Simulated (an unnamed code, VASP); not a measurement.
**Cross-check of TaC (TaC strained to the junction's net) between VASP and the unnamed code**

Wanted: the spread between two codes on one cell, functional and k mesh. The cell is generated by rule, not measured, and may not be a known phase. The structure shown is the end of the unnamed-code relaxation below.

Program: the unnamed code. Level of theory: plane waves, with VASP 6.6.1 beside it; PBE with D3(BJ). Results are calculated unless marked as measured.

The structure was built from a prototype and need not be the compound's stable phase.

## 1. Starting point

It takes space group R-3m (No. 166, trigonal). Conventional cell: a = 3.300 Å, b = 3.300 Å, c = 7.431 Å, α = 90.00°, β = 90.00°, γ = 120.00°. Nearest to Ta lie 6 C at 2.27 Å. Nearest to C lie 6 Ta at 2.27 Å. Farther neighbours are not listed.

## 2. The unnamed code: relaxation, PBE with D3(BJ)

The unnamed code runs on its default PAW (the set named soft_2) files.

This run makes the geometry at which the two programs are then compared.

input.yaml reads:

```yaml
crystal:
  lattice:
    - [3.3, 0.0, 0.0]
    - [-1.65, 2.8578838325, 0.0]
    - [0.0, 0.0, 7.5329776446]
  atoms:
    - { symbol: Ta, position: [0.0, 0.0, 0.0] }
    - { symbol: C, position: [0.3333333333, 0.6666666667, 0.1666666667] }
    - { symbol: Ta, position: [0.6666666667, 0.3333333333, 0.3333333333] }
    - { symbol: C, position: [0.0, 0.0, 0.5] }
    - { symbol: Ta, position: [0.3333333333, 0.6666666667, 0.6666666667] }
    - { symbol: C, position: [0.6666666667, 0.3333333333, 0.8333333333] }
kpoints:
  mp_grid: { grid: [12, 12, 4] }
scf:
  occupations: { method: fermi_dirac, width: 0.1 }
  max_iter: 150
hamiltonian:
  xc: pbe
  dispersion: d3bj
relax:
  f_tol: 0.01
  max_steps: 40
  cell: { fix: [a, b, angles] }
```

The run is started by

```console
$ dft run input.yaml --threads 4 --pin off --max-ram 12288MiB --backend cpu --events-out ev --progress --plain --runs-dir out
```

Numbers of over 12 decimals in the logs are rounded to 6 here.

Log:

```text
Engine: dft, aarch64-unknown-linux-gnu
Pseudopotentials: kind: paw
Pseudopotential: Ta, paw, valence charge 13, recommended cutoff 420 eV (normal), Ta.paw
Pseudopotential: C, paw, valence charge 4, recommended cutoff 420 eV (normal), C.paw
Functional definition: PBE
  parameter kappa = 0.804
  parameter beta = 0.066725
  exchange = pbe_x(kappa = kappa, mu = beta*pi^2/3)
  correlation = pbe_c(beta = beta)
Crystal: 6 atoms, lattice volume = 71.044 Å³
Basis set: ecut = 420 eV, 1417 PW (Γ), exchange–correlation on 48×48×108 points (8 copies of the dense FFT grid, shifted against one another)
Bands: 32, of which v1, the nominal top of the filled ones, is band 26 counted from 1 (25 counted from 0)
Symmetry: 36 space group operations
Space group: R-3m (ITA 166), of the structure as read, at distance tolerance 4.1e-5 Å
k-points: 69 of 576
Non-local potential: Ta, projectors of the file, l = 0: 3, l = 1: 2, l = 2: 2, l = 3: 1
Non-local potential: C, projectors of the file, l = 0: 2, l = 1: 2, l = 2: 1
PAW form: soft (Blöchl's): semilocal exchange-correlation on the pseudo side does not see the compensation charge
PAW one-centre angular grid: Ta, 590 points (default); XC on 64 Gauss nodes
PAW one-centre angular grid: C, 110 points (default); XC on 64 Gauss nodes
Initial density: superposition of atomic densities (neutral atoms: chi_scale 0, normalization atom), corrected by the library's trained network
Initial wavefunctions: pseudopotential atomic-orbital guess
Functional: x = pbe(κ = 0.804, μ = 0.219515), c = pbe(β = 0.066725)
SCF iter   1: F=—  HF=-30555.326603 eV  |F-HF|=—  |Δ(HF+E_count)|=         —  Δρ=2.99e-3  dr2=7.42e-3  ethr=1.77e-3  ⟨swp⟩=5.0  Hψ=8955  notcnv=0
preconditioner: auto → Kerker (q_TF=auto, 2.582 Å⁻¹)  [metal: Δε(μ)=0.043 eV  Ē_g=7.894 eV  σ=0.100 eV  W_gap=0.11  n_scr=24 (ndim 8)  ℏωp=22.9 eV  f_vac=0.000  D(μ)=2.06/eV (n_scr^D=10)]
SCF iter   2: F=—  HF=-30555.325041 eV  |F-HF|=—  |Δ(HF+E_count)|=   1.56e-3  Δρ=1.19e-3  dr2=6.71e-4  ethr=1.45e-5  ⟨swp⟩=2.3  Hψ=3802  notcnv=0
SCF iter   3: F=—  HF=-30555.325189 eV  |F-HF|=—  |Δ(HF+E_count)|=   1.48e-4  Δρ=4.95e-4  dr2=8.75e-5  ethr=1.32e-6  ⟨swp⟩=2.0  Hψ=2890  notcnv=0
SCF iter   4: F=—  HF=-30555.325244 eV  |F-HF|=—  |Δ(HF+E_count)|=   5.52e-5  Δρ=6.00e-5  dr2=2.47e-6  ethr=1.72e-7  ⟨swp⟩=2.5  Hψ=3203  notcnv=0
SCF iter   5: F=—  HF=-30555.325244 eV  |F-HF|=—  |Δ(HF+E_count)|=   3.17e-7  Δρ=1.75e-5  dr2=1.58e-7  ethr=4.85e-9  ⟨swp⟩=2.0  Hψ=3103  notcnv=0
SCF iter   6: F=-30555.325244 eV  HF=-30555.325244 eV  |F-HF|=2.64e-9  |Δ(HF+E_count)|=   8.91e-9  Δρ=3.17e-6  dr2=5.72e-9  ethr=1.96e-10  ⟨swp⟩=4.0  Hψ=6988  notcnv=0
SCF 1 converged in 6 iterations: F = -30555.325244 eV  dr2 = 5.72e-9
  greatest PAW one-centre occupation: 0.999 electrons in one spin orbital (limit 2), on the Ta atom at site 4 (counted from 0), in its partial waves of l = 0
relax step   1: F+E_penalty+E_count = -30555.32524433 eV  Δ(F+E_penalty+E_count) = +0.000e0 eV  max|allowed force component| = 1.182e-26 eV/Å  Δτ_max = 0.0000 Å  P = -21.625 GPa  Ω = 71.044 Å³  fix = [a, b, alpha, beta, gamma]  reactions: a -29.156, b -29.156 GPa  (6 SCF iters, dr2 threshold 1.00e-7 eV, accepted)
[...]
relax step   2: F+E_penalty+E_count = -30555.30510962 eV  Δ(F+E_penalty+E_count) = +2.013e-2 eV  max|allowed force component| = 4.725e-27 eV/Å  Δτ_max = 0.0000 Å  P = -12.496 GPa  Ω = 68.689 Å³  energy of the carried Pulay correction = +4.060e-3 eV  fix = [a, b, alpha, beta, gamma]  (5 SCF iters, dr2 threshold 6.00e-7 eV, rejected (line search))
[...]
relax step   3: F+E_penalty+E_count = -30555.34657912 eV  Δ(F+E_penalty+E_count) = -2.133e-2 eV  max|allowed force component| = 2.112e-27 eV/Å  Δτ_max = 0.0000 Å  P = -18.253 GPa  Ω = 70.124 Å³  energy of the carried Pulay correction = +1.571e-3 eV  fix = [a, b, alpha, beta, gamma]  reactions: a -27.245, b -27.245 GPa  (8 SCF iters, accepted)
[...]
relax step   4: F+E_penalty+E_count = -30555.34667982 eV  Δ(F+E_penalty+E_count) = -1.007e-4 eV  max|allowed force component| = 6.013e-27 eV/Å  Δτ_max = 0.0000 Å  P = -18.103 GPa  Ω = 70.084 Å³  energy of the carried Pulay correction = +1.639e-3 eV  fix = [a, b, alpha, beta, gamma]  reactions: a -27.158, b -27.158 GPa  (3 SCF iters, dr2 threshold 1.84e-7 eV, accepted)
[...]
relax step   5: F+E_penalty+E_count = -30555.34520998 eV  Δ(F+E_penalty+E_count) = +1.470e-3 eV  max|allowed force component| = 2.635e-26 eV/Å  Δτ_max = 0.0000 Å  P = -18.129 GPa  Ω = 70.084 Å³  fix = [a, b, alpha, beta, gamma]  reactions: a -27.171, b -27.171 GPa  stress off target by 4.57e-2 GPa on what of the cell is left free  SCF on the basis re-selected at this cell (its energy is not comparable with the rows above)  (5 SCF iters)
basis re-selected at this cell: Δ(F+E_penalty+E_count) = +1.470e-3 eV, ΔP = -0.026 GPa vs the last step (what re-selecting the basis moved, of the pressure what is left beyond the Pulay correction that the steps carried, after the strain that the cell walked since its last selection, with what the two solves' SCF thresholds leave and, on support functions, any second-order correction that the steps lacked; it is no measure of the basis error at this ecutwfc). The dense FFT grid was sized anew with the basis: this SCF ran on 24×24×50 points, the steps before it on 24×24×54, so part of this shift can come from that change (see relax.cell in the input reference). [rest of the remark cut]
SCF converged after 5 iterations
Free energy (F): -30555.345210 eV
Harris-Foulkes:  -30555.345210 eV  (|F-HF|=1.09e-11)
Internal energy: -30555.278686 eV  (E = F + TS)
E sigma→0 (E₀):  -30555.311948 eV
Entropy (-TS):   -0.066524 eV (-11.087 meV/atom)
Fermi energy:    18.830940 eV
--- Per-component energies (eV) ---
  E_band       = -249.280058
  E_kinetic    = 1359.283032
  E_local      = -1759.276243  (includes V_loc(G=0)·N_el)
  E_nonlocal   = 120.660935
  E_hartree    = 590.171644
  E_xc         = -800.635183
  E_vxc        = -792.397131  (∫ρ·V_xc dr)
  E_paw        = -25486.178336  (= ΣΔE_a)
  E_vpaw       = -357.894534  (= ΣTr[D̂ρ^β])
  E_aug_tail   = 0.000581  (compensation charges beyond the density's cutoff)
  E_ewald      = -4576.700144
  E_disp       = -2.604972  (pairwise vdW)
  E_smearing   = -0.066524  (= −TS)
  E_closure    = 0.000000  (closes the sum)
  Σ components = -30555.345210   (vs F -30555.345210, Δ=0.00e0)
--- Forces (eV/Å), atoms counted from 1 ---
  atom   1  Ta     0.00000000     0.00000000     0.00000000
  atom   2  C     -0.00000000     0.00000000     0.00000000
  atom   3  Ta    -0.00000000    -0.00000000    -0.00000000
  atom   4  C     -0.00000000     0.00000000     0.00000000
  atom   5  Ta     0.00000000     0.00000000     0.00000000
  atom   6  C      0.00000000     0.00000000     0.00000000
  max |Σ_I F_I| component: 2.33e-26 eV/Å
--- Stress (GPa, compression-positive) ---
      -27.170844      -0.000000      -0.000000
        0.000000     -27.170844      -0.000000
        0.000000      -0.000000      -0.045701
  P = ⅓ Tr σ = -18.1291 GPa (-181.291 kbar)
--- Relaxed structure (4 steps of the walk, 3 accepted, 1 SCFs on fresh bases) ---
  F+E_penalty+E_count = -30555.34520998 eV   max|allowed force component| = 2.635e-26 eV/Å   (the final SCF, on the basis selected at the relaxed cell)
  cell:  # Å, volume = 70.0841 Å³
    - [3.300000, 0, 0]
    - [-1.650000, 2.857884, 0]
    - [0, 0, 7.431240]
  atoms:
    - { symbol: Ta, position: [0, 0, 0] }
    - { symbol: C, position: [0.333333, 0.666667, 0.166667] }
    - { symbol: Ta, position: [0.666667, 0.333333, 0.333333] }
    - { symbol: C, position: [0, 0, 0.5] }
    - { symbol: Ta, position: [0.333333, 0.666667, 0.666667] }
    - { symbol: C, position: [0.666667, 0.333333, 0.833333] }
```

Run time: 8.8 s. Hardware: 4 threads of Arm Neoverse V1, shared host; peak memory 0.46 GiB.

The column dr2 measures how far the density is from self-consistency, as an energy; F and HF (Harris–Foulkes) agree once it is small.

## 3. VASP: single point, PBE with D3(BJ)

The same cell, functional, mesh and smearing now go to VASP, with its own data sets.

Lines of VASP's logs that name or quote its potential files are left out.

INCAR reads:

```
SYSTEM = TaC
PREC = Accurate
ENCUT = 600
EDIFF = 1E-06
NELM = 120
ISMEAR = -1
SIGMA = 0.1
LREAL = .FALSE.
ALGO = Normal
GGA = PE
IVDW = 12
NBANDS = 28
LASPH = .TRUE.
LORBIT = 11
LWAVE = .FALSE.
LCHARG = .FALSE.
ISIF = 2
GGA_COMPAT = .FALSE.
KPAR = 2
```

POSCAR reads:

```
TaC
1.0
    3.3000000000      0.0000000000      0.0000000000
   -1.6500000000      2.8578838325      0.0000000000
    0.0000000000      0.0000000000      7.4312396917
Ta C
3 3
Direct
    0.0000000000      0.0000000000      0.0000000000
    0.6666666667      0.3333333333      0.3333333333
    0.3333333333      0.6666666667      0.6666666667
    0.3333333333      0.6666666667      0.1666666667
    0.0000000000      0.0000000000      0.5000000000
    0.6666666667      0.3333333333      0.8333333333
```

KPOINTS reads:

```
Automatic mesh
0
Gamma
12 12 4
0 0 0
```

The projector-augmented-wave data sets are Ta_pv and C (PBE family, release 64).

The run is started by

```console
$ mpirun -np 2 vasp_std
```

Log:

```text
[banner, memory and clock lines left out]
running    2 mpi-ranks, on    1 nodes
 distrk:  each k-point on    1 cores,    2 groups
 distr:  one band on    1 cores,    1 groups

 POSCAR found type information on POSCAR TaC
 POSCAR found :  2 types and       6 ions
 LDA part: xc-table for (Slater+PW92), standard interpolation
 POSCAR, INCAR and KPOINTS ok, starting setup
 FFT: planning ... GRIDC
 FFT: planning ... GRID_SOFT
 FFT: planning ... GRID
 WAVECAR not read
 entering main loop
       N       E                     dE             d eps       ncg     rms          rms(c)
DAV:   1     0.406225012463E+03    0.40623E+03   -0.26438E+04  3864   0.181E+03
DAV:   2    -0.531035918087E+02   -0.45933E+03   -0.44916E+03  4480   0.484E+02
DAV:   3    -0.762463621944E+02   -0.23143E+02   -0.22676E+02  4944   0.944E+01
DAV:   4    -0.767040874789E+02   -0.45773E+00   -0.44920E+00  4892   0.124E+01
DAV:   5    -0.767137965166E+02   -0.97090E-02   -0.96469E-02  5068   0.148E+00    0.381E+01
DAV:   6    -0.664360254270E+02    0.10278E+02   -0.62806E+01  4544   0.376E+01    0.150E+01
DAV:   7    -0.662558615467E+02    0.18016E+00   -0.22148E+00  4520   0.777E+00    0.752E+00
DAV:   8    -0.662117153843E+02    0.44146E-01   -0.18284E-01  4632   0.266E+00    0.632E-01
DAV:   9    -0.662075223224E+02    0.41931E-02   -0.48773E-02  5456   0.883E-01    0.247E-01
DAV:  10    -0.662069188666E+02    0.60346E-03   -0.10350E-02  4904   0.596E-01    0.946E-02
DAV:  11    -0.662067741953E+02    0.14467E-03   -0.50410E-04  5076   0.136E-01    0.305E-02
DAV:  12    -0.662067582847E+02    0.15911E-04   -0.19438E-04  5032   0.750E-02    0.163E-02
DAV:  13    -0.662067553659E+02    0.29188E-05   -0.12849E-05  4728   0.200E-02    0.381E-03
DAV:  14    -0.662067552827E+02    0.83263E-07   -0.37923E-07  2732   0.428E-03
   1 F= -.68810918E+02 E0= -.68777659E+02  d E =-.665177E-01
```

Hardware: 2 MPI ranks of AMD EPYC 9R14 (Zen 4), shared host.

OUTCAR, selected parts (step 3):

```text
ion  position               nearest neighbor table
   1  0.000  0.000  0.000-   4 2.27   6 2.27   6 2.27   4 2.27   6 2.27   4 2.27   2 3.13   3 3.13
                             3 3.13   2 3.13   2 3.13   3 3.13
   2  0.667  0.333  0.333-   4 2.27   4 2.27   5 2.27   4 2.27   5 2.27   5 2.27   1 3.13   1 3.13
                             1 3.13   3 3.13   3 3.13   3 3.13
   3  0.333  0.667  0.667-   6 2.27   6 2.27   5 2.27   6 2.27   5 2.27   5 2.27   1 3.13   1 3.13
                             1 3.13   2 3.13   2 3.13   2 3.13
   4  0.333  0.667  0.167-   2 2.27   2 2.27   1 2.27   2 2.27   1 2.27   1 2.27
   5  0.000  0.000  0.500-   2 2.27   3 2.27   2 2.27   3 2.27   2 2.27   3 2.27
   6  0.667  0.333  0.833-   3 2.27   3 2.27   1 2.27   3 2.27   1 2.27   1 2.27

  LATTYP: Found a hexagonal cell.
 ALAT       =     3.3000000000
 C/A-ratio  =     2.2518908157

 Subroutine GETGRP returns: Found 12 space group operations
 (whereof 12 operations were pure point group operations)

The static configuration has the point symmetry D_3d.

 Found     69 irreducible k-points:

   k-points           NKPTS =     69   k-points in BZ     NKDIM =     69   number of bands    NBANDS=     28

   dimension x,y,z NGX =    28 NGY =   28 NGZ =   60
   dimension x,y,z NGXF=    56 NGYF=   56 NGZF=  120

   ENCUT  =  600.0 eV  44.10 Ry    6.64 a.u.   6.59  6.59 14.84*2*pi/ulx,y,z

   NELECT =      45.0000    total number of electrons

 k-points in reciprocal lattice and weights: Automatic mesh
   0.00000000  0.00000000  0.00000000       0.002
   0.08333333  0.00000000  0.00000000       0.010
   0.16666667 -0.00000000  0.00000000       0.010
   0.25000000 -0.00000000  0.00000000       0.010
   0.33333333  0.00000000  0.00000000       0.010
   0.41666667  0.00000000  0.00000000       0.010
   0.50000000 -0.00000000  0.00000000       0.005
   0.08333333  0.08333333  0.00000000       0.010
   0.16666667  0.08333333  0.00000000       0.021
[...]
0.33333333  0.25000000  0.50000000       0.021
   0.33333333  0.33333333  0.50000000       0.003

 average (electrostatic) potential at core
       1 -36.0054       2 -36.0054       3 -36.0054       4 -47.2688       5 -47.2687
       6 -47.2688

 E-fermi :   7.8208

 k-point     1 :       0.0000    0.0000    0.0000
  band No.  band energies     occupation
    ...
     20       6.1579      2.00000
     21       7.2379      1.99414
     22       7.2379      1.99414
     23       7.3449      1.98301
     24       7.8082      1.06306
     25       8.5394      0.00151
     26       8.5394      0.00151
     27       9.2091      0.00000
     28       9.2107      0.00000

 k-point     2 :       0.0833    0.0000    0.0000
  band No.  band energies     occupation
    ...
     19       5.5234      2.00000
     20       5.7645      2.00000
     21       6.3696      2.00000
     22       7.2786      1.99121
     23       7.3443      1.98310
     24       8.0559      0.17406
     25       8.0759      0.14480
     26       8.7326      0.00022
     27       8.9118      0.00004
     28       9.1105      0.00001

 k-point     3 :       0.1667   -0.0000    0.0000
  band No.  band energies     occupation
    ...
     20       5.0301      2.00000
     21       5.2381      2.00000
     22       7.1455      1.99767
     23       7.3531      1.98156
     24       7.7562      1.31240
     25       8.5385      0.00153
     26       8.7751      0.00014
     27       9.4102      0.00000
     28      10.2546      0.00000

 Edisp (eV)   -2.60416

  Total     -11.65922   -11.65922     0.16222     0.00000    -0.00000     0.00000
  in kB    -266.53874  -266.53874     3.70845     0.00000    -0.00000     0.00000
  external pressure =     -176.46 kB  Pullay stress =        0.00 kB

  energy-cutoff  :      600.00
  volume of cell :       70.08
      direct lattice vectors                 reciprocal lattice vectors
     3.300000000  0.000000000  0.000000000     0.303030303  0.174954627  0.000000000
    -1.650000000  2.857883833  0.000000000     0.000000000  0.349909254  0.000000000
     0.000000000  0.000000000  7.431239692     0.000000000  0.000000000  0.134567050

 POSITION                                       TOTAL-FORCE (eV/Angst)
 -----------------------------------------------------------------------------------
      0.00000      0.00000      0.00000        -0.000000     -0.000000      0.000000
      1.65000      0.95263      2.47708         0.000000      0.000000     -0.000000
     -0.00000      1.90526      4.95416         0.000000     -0.000000      0.000000
     -0.00000      1.90526      1.23854        -0.000000     -0.000000      0.000000
      0.00000      0.00000      3.71562         0.000000     -0.000000      0.000000
      1.65000      0.95263      6.19270         0.000000     -0.000000      0.000000
 -----------------------------------------------------------------------------------
    total drift:                               -0.000000      0.000000      0.000000

  FREE ENERGIE OF THE ION-ELECTRON SYSTEM (eV)
  ---------------------------------------------------
  free  energy   TOTEN  =       -68.8109181189 eV

  energy  without entropy=      -68.7444003737  energy(sigma->0) =      -68.77765925

 total charge
# of ion       s       p       d       tot
------------------------------------------
    1        0.290   6.240   2.313   8.843
    2        0.290   6.240   2.313   8.843
    3        0.290   6.240   2.313   8.843
    4        0.857   1.541   0.000   2.398
    5        0.857   1.541   0.000   2.398
    6        0.857   1.541   0.000   2.398
--------------------------------------------------
tot          3.440  23.344   6.939  33.723

[... 3 further parts left out ...]
```

This run has no spin polarisation. Its electron count is odd, so without a moment it is a metal by construction. Dispersion corrections of this kind ignore metallic screening and tend to overbind metals.

## 4. Differences

Known differences besides the potentials themselves: the data sets hold 51 valence electrons in the unnamed code (on its default PAW (the set named soft_2) files) and 45 in VASP; the cutoff is 420 eV in the unnamed code and 600 eV in VASP; the unnamed code's pressure holds a Pulay correction, VASP's none. Total energies have different zeros and are not compared.

Compared:

```
      quantity  unnamed   VASP  difference
pressure (GPa)  -18.13  -17.65       -0.48
```

## 5. Outcome

```
difference in pressure (single point, PBE with D3(BJ)) : -0.48 GPa
```

In words: The difference in pressure is -0.48 GPa (single point, PBE with D3(BJ)), within the 1 GPa picked in this series as the mark of a large difference. The data sets hold unlike numbers of valence electrons (51 in the unnamed code and 45 in VASP), so part of the differences may come from the potentials. How closely two codes agree says nothing of how well the functional describes the real material.

[Lines on the potential files, build, host, timing and source positions are cut from VASP's logs without a mark.]

[Logs are printed without paths, hosts, clocks, repeated set-up lines and the standing remarks that a program may print on its own settings, such as how far it seeks lower states.]

[Hosts, paths, dates, database ids (printed as entryN), source tags and the programs' standing remarks are cut or masked in the printed files.]

[VASP runs that did not converge can be left out without a line of their own.]
